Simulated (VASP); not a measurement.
Cd2TeO:

```
Cd Te O
1.0
     6.84000    0.00000    0.00000
     0.00000    8.07000    0.00000
     0.00000    0.00000    6.34000
Cd Te O
8 4 4
Direct
  0.09340 0.63880 0.39270
  0.56970 0.38790 0.37080
  0.59340 0.86120 0.39270
  0.06970 0.11210 0.37080
  0.90660 0.36120 0.89270
  0.43030 0.61210 0.87080
  0.40660 0.13880 0.89270
  0.93030 0.88790 0.87080
  0.92070 0.37330 0.49360
  0.42070 0.12670 0.49360
  0.57930 0.87330 0.99360
  0.07930 0.62670 0.99360
  0.41790 0.62630 0.50000
  0.91790 0.87370 0.50000
  0.58210 0.37370 0.00000
  0.08210 0.12630 0.00000
```

The cell was built by a generator and needn't be a form met in nature.

| Property | Result |
| --- | --- |
| Program | VASP 6.6.1 |
| Task | relaxation of cell and atoms |
| Functional | PBE |
| Potentials or basis | VASP PAW PBE potentials, release 64 (Cd, Te, O) |
| Cutoff | 520 eV |
| k mesh | 2 × 2 × 2 |
| Occupations | gaussian, width 0.15 eV |
| Spin | no spin polarisation |

At the start: pressure 15.0 GPa; volume 21.87 Å³/atom.

Task: How do energy, volume and symmetry change on relaxing?

Result: Over 18 steps the energy falls by 412.6 meV/atom and the volume is 24.77 Å³/atom (+13.2 %); space group Pna2_1 (No. 33, to 0.05 Å).

Step by step:
| step | energy change (eV) | largest force (eV/Å) | pressure (GPa) | volume (Å³) |
| --- | --- | --- | --- | --- |
| 1 | 0.0000 | 3.9717 | 15.04 | 349.96 |
| 2 | -4.1480 | 0.8001 | -6.13 | 464.59 |
| 3 | -4.7527 | 1.3147 | -2.49 | 427.05 |
| 4 | -5.6173 | 1.0018 | -1.54 | 412.43 |
| 5 | -6.3033 | 0.4075 | 2.72 | 380.68 |
| 6 | -6.3299 | 0.4432 | 1.89 | 386.05 |
| 7 | -6.4908 | 0.1542 | -0.48 | 400.15 |
| 8 | -6.4909 | 0.1586 | -0.42 | 399.53 |
| 9 | -6.5137 | 0.1309 | -0.01 | 397.16 |
| 10 | -6.5198 | 0.1527 | 0.24 | 395.48 |
| 11 | -6.5447 | 0.1370 | 0.04 | 396.67 |
| 12 | -6.5731 | 0.1473 | -0.40 | 399.83 |
| 13 | -6.5882 | 0.1150 | -0.20 | 398.09 |
| 14 | -6.5940 | 0.0986 | -0.05 | 396.91 |
| 15 | -6.5960 | 0.0914 | 0.34 | 394.55 |
| 16 | -6.5968 | 0.0958 | 0.17 | 395.60 |
| 17 | -6.5969 | 0.0895 | 0.14 | 395.34 |
| 18 | -6.6020 | 0.0667 | 0.06 | 396.29 |

Final structure:
```
Cd Te O
1.0
     7.14643    0.00000    0.00000
     0.00000    8.25135    0.00000
     0.00000    0.00000    6.72050
Cd Te O
8 4 4
Direct
  0.13137 0.66206 0.42955
  0.54108 0.41945 0.32442
  0.63137 0.83794 0.42955
  0.04108 0.08055 0.32442
  0.86863 0.33794 0.92955
  0.45892 0.58055 0.82442
  0.36863 0.16206 0.92955
  0.95892 0.91945 0.82442
  0.90185 0.37674 0.50306
  0.40185 0.12326 0.50306
  0.59815 0.87674 0.00306
  0.09815 0.62326 0.00306
  0.43723 0.63019 0.50007
  0.93723 0.86981 0.50007
  0.56277 0.36981 0.00007
  0.06277 0.13019 0.00007
```

Caveat: the k mesh is coarse (spacing up to 0.50 Å⁻¹), so the values aren't converged; the relaxation stopped at a loose force limit of 0.08 eV/Å, so its end isn't a converged minimum.

Run time: the PBE cell relaxation behind this (16 atoms in its input) took 10 min of wall time on 2 MPI ranks of Intel Xeon Platinum 8259CL (Skylake/Cascade Lake). The command was `mpirun -np 2 vasp_std > vasp.out`. The host was shared, so the time is rough.
